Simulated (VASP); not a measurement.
OSZICAR of a VASP run on CsCl (CsCl type):

File OSZICAR:
```
       N       E                     dE             d eps       ncg     rms          rms(c)
DAV:   1     0.499743292414E+02    0.49974E+02   -0.70256E+03   480   0.117E+03
DAV:   2    -0.474598926161E+02   -0.97434E+02   -0.89132E+02   720   0.195E+02
DAV:   3    -0.541815099487E+02   -0.67216E+01   -0.66960E+01   592   0.577E+01
DAV:   4    -0.542498789648E+02   -0.68369E-01   -0.68334E-01   568   0.682E+00
DAV:   5    -0.542508111146E+02   -0.93215E-03   -0.93210E-03   604   0.806E-01    0.237E+00
DAV:   6    -0.500274310071E+02    0.42234E+01   -0.85436E-01   512   0.838E+00    0.220E+00
DAV:   7    -0.495060251004E+02    0.52141E+00   -0.67850E-01   524   0.683E+00    0.664E-01
DAV:   8    -0.507022795674E+02   -0.11963E+01   -0.47222E-01   488   0.597E+00    0.124E+00
DAV:   9    -0.502499488131E+02    0.45233E+00   -0.22116E-01   480   0.551E+00    0.412E-01
DAV:  10    -0.501383450223E+02    0.11160E+00   -0.37481E-01   480   0.631E+00    0.113E-01
DAV:  11    -0.501428105517E+02   -0.44655E-02   -0.21056E-02   512   0.193E+00    0.171E-01
DAV:  12    -0.501327913845E+02    0.10019E-01   -0.15598E-03   556   0.442E-01    0.184E-01
DAV:  13    -0.501505965720E+02   -0.17805E-01   -0.76716E-03   504   0.106E+00    0.180E-02
DAV:  14    -0.501505618679E+02    0.34704E-04   -0.14895E-04   568   0.166E-01    0.137E-02
DAV:  15    -0.501504270322E+02    0.13484E-03   -0.60136E-05   508   0.116E-01    0.154E-02
DAV:  16    -0.501504776015E+02   -0.50569E-04   -0.15194E-04   496   0.171E-01    0.115E-02
DAV:  17    -0.501505433866E+02   -0.65785E-04   -0.43427E-05   504   0.963E-02    0.480E-03
DAV:  18    -0.501505415427E+02    0.18439E-05   -0.11763E-06   436   0.113E-02    0.351E-03
DAV:  19    -0.501505417067E+02   -0.16396E-06   -0.59528E-07   356   0.805E-03
   1 F= -.50150542E+02 E0= -.50150542E+02  d E =-.501505E+02
```

Which electronic solver shows in the log?

It is blocked Davidson (ALGO = Normal, or the opening steps of other solvers). The INCAR had ALGO = Normal.

Can the final energy be trusted as converged?

Self-consistency was reached. It stopped with EDIFF = 1E-6, NELM = 100, NSW = 60 and EDIFFG = -0.01 after 1 ionic step (SCAN meta-GGA, plane waves, VASP's PBE PAW potentials (set 64)).

The compound is CsCl in the CsCl type structure. The cell was free to relax at this level (ISIF = 3), but the starting lattice constant of 4.12 Å already met the stopping criterion, so it did not change.
